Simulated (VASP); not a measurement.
The input files of a VASP run:

**INCAR**
```
SYSTEM = Co
PREC = Accurate
ENCUT = 400
EDIFF = 1E-6
NELM = 100
ALGO = Normal
LREAL = .FALSE.
LASPH = .TRUE.
ISMEAR = 1
SIGMA = 0.1
GGA = PE
LMAXMIX = 4
ISPIN = 2
MAGMOM = 1.8 1.8
LORBIT = 10
LWAVE = .FALSE.
LCHARG = .FALSE.
ISIF = 2
```

File KPOINTS:
```
Automatic mesh
0
Gamma
12 12 7
0 0 0
```

**POSCAR**
```
Co
1
    1.2801000000    -2.2171980000     0.0000000000
    1.2801000000     2.2171980000     0.0000000000
    0.0000000000     0.0000000000     4.1514000000
Co
2
Cartesian
  0.3333330000   0.6666670000   0.2500000000
  0.6666670000   0.3333330000   0.7500000000
```

POTCAR, in this order: Co (PBE.64 set). Program: vasp_std.

Output of the run:

**standard output**
```
 POSCAR found type information on POSCAR Co
 POSCAR found :  1 types and       2 ions
 Reading from existing POTCAR
 Reading from existing POTCAR
 LDA part: xc-table for (Slater+PW92), standard interpolation

 -----------------------------------------------------------------------------
|                                                                             |
|           W    W    AA    RRRRR   N    N  II  N    N   GGGG   !!!           |
|           W    W   A  A   R    R  NN   N  II  NN   N  G    G  !!!           |
|           W    W  A    A  R    R  N N  N  II  N N  N  G       !!!           |
|           W WW W  AAAAAA  RRRRR   N  N N  II  N  N N  G  GGG   !            |
|           WW  WW  A    A  R   R   N   NN  II  N   NN  G    G                |
|           W    W  A    A  R    R  N    N  II  N    N   GGGG   !!!           |
|                                                                             |
|     The distance between some ions is very small. Please check the          |
|     nearest-neighbor list in the OUTCAR file.                               |
|     I HOPE YOU KNOW WHAT YOU ARE DOING!                                     |
|                                                                             |
 -----------------------------------------------------------------------------

 POSCAR, INCAR and KPOINTS ok, starting setup
 WAVECAR not read
 entering main loop
       N       E                     dE             d eps       ncg     rms          rms(c)
DAV:   1     0.158374658719E+03    0.15837E+03   -0.10053E+04 30654   0.188E+03
DAV:   2     0.588779578170E+02   -0.99497E+02   -0.95118E+02 31438   0.328E+02
DAV:   3     0.490438115373E+02   -0.98341E+01   -0.98225E+01 36670   0.108E+02
DAV:   4     0.485346762625E+02   -0.50914E+00   -0.50905E+00 40359   0.214E+01
DAV:   5     0.485204434384E+02   -0.14233E-01   -0.14232E-01 38340   0.330E+00    0.135E+02
DAV:   6     0.959930066457E+02    0.47473E+02   -0.11785E+02 36198   0.126E+02    0.911E+01
DAV:   7     0.957844935886E+02   -0.20851E+00   -0.35817E+00 39140   0.223E+01    0.447E+01
DAV:   8     0.962349539133E+02    0.45046E+00   -0.96063E-01 42715   0.944E+00    0.231E+01
DAV:   9     0.963646548088E+02    0.12970E+00   -0.98385E-01 43613   0.160E+01    0.466E+00
DAV:  10     0.964062780278E+02    0.41623E-01   -0.49336E-01 36072   0.896E+00    0.228E+00
DAV:  11     0.964092045696E+02    0.29265E-02   -0.28703E-02 38276   0.196E+00    0.135E+00
DAV:  12     0.964096490589E+02    0.44449E-03   -0.59441E-03 39041   0.808E-01    0.649E-01
DAV:  13     0.964094229145E+02   -0.22614E-03   -0.24328E-03 36253   0.431E-01    0.362E-01
DAV:  14     0.964094406552E+02    0.17741E-04   -0.18331E-04 35556   0.134E-01    0.109E-01
DAV:  15     0.964094457794E+02    0.51242E-05   -0.72032E-05 37213   0.777E-02    0.270E-02
DAV:  16     0.964094437528E+02   -0.20266E-05   -0.38803E-06 27867   0.201E-02    0.115E-02
DAV:  17     0.964094437285E+02   -0.24345E-07   -0.15199E-06 27115   0.107E-02
   1 F= 0.96409444E+02 E0= 0.96409665E+02  d E =-.664186E-03  mag=    -0.3316
```

File OUTCAR:
```
------------------------ aborting loop because EDIFF is reached ----------------------------------------
  FORCE on cell =-STRESS in cart. coord.  units (eV):
  Direction    XX          YY          ZZ          XY          YZ          ZX
  --------------------------------------------------------------------------------------
  Total      137.6052404    137.2428369    283.5780015   -127.0709902   -189.2112750    189.7854658
  in kB     9355.6206438   9330.9812482  19280.1393077  -8639.4091926 -12864.2550573  12903.2936228
  external PRESSURE =   12655.5803999 kB  Pullay stress =       0.0000000 kB
  volume of cell :       23.57
      direct lattice vectors                 reciprocal lattice vectors
     1.280100000 -2.217198000  0.000000000     0.390594485 -0.225509855  0.000000000
     1.280100000  2.217198000  0.000000000     0.390594485  0.225509855  0.000000000
     0.000000000  0.000000000  4.151400000     0.000000000  0.000000000  0.240882594
 POSITION                                       TOTAL-FORCE (eV/Angst)
 -----------------------------------------------------------------------------------
      1.61343     -1.55053      0.25000      -379.778841    378.657074   -570.716433
      0.66667      0.33333      0.75000       379.778841   -378.657074    570.716433
 -----------------------------------------------------------------------------------
    total drift:                               -0.000049      0.000115      0.000232
  FREE ENERGIE OF THE ION-ELECTRON SYSTEM (eV)
  ---------------------------------------------------
  free  energy   TOTEN  =        96.4094437285 eV

  energy  without entropy=       96.4101079148  energy(sigma->0) =       96.40966512

 total charge

# of ion       s       p       d       tot
------------------------------------------
    1        1.505   1.786   8.521  11.811
    2        1.505   1.786   8.521  11.811
--------------------------------------------------
tot          3.010   3.571  17.042  23.623

 magnetization (x)

# of ion       s       p       d       tot
------------------------------------------
    1       -0.003  -0.008  -0.143  -0.155
    2       -0.003  -0.008  -0.143  -0.155
--------------------------------------------------
tot         -0.006  -0.016  -0.287  -0.310
```
(Selected blocks of OUTCAR.)

From input and log, find the fault in this run and mend it.

The cause: fractional coordinates stand under the word Cartesian. The run ends without an error. Against the sound run, the energy per atom (σ→0) increases by 55.193 eV/atom; the pressure rises by 1280.53 GPa; the largest force rises by 783.154 eV/Å; the cell moment falls by 3.68 μB. To mend it, correct POSCAR.
POSCAR:
```
Co
1
    1.2801000000    -2.2171980000     0.0000000000
    1.2801000000     2.2171980000     0.0000000000
    0.0000000000     0.0000000000     4.1514000000
Co
2
Direct
  0.3333330000   0.6666670000   0.2500000000
  0.6666670000   0.3333330000   0.7500000000
```
The mended run (PBE GGA, plane waves, VASP's PBE PAW potentials (set 64)) converges, and its OSZICAR ends with
```
   1 F= -.13976178E+02 E0= -.13976248E+02  d E =0.209071E-03  mag=     3.3476
```

The compound is Co in the hcp structure. The cell was not relaxed at this level, atoms are displaced from their ideal sites.
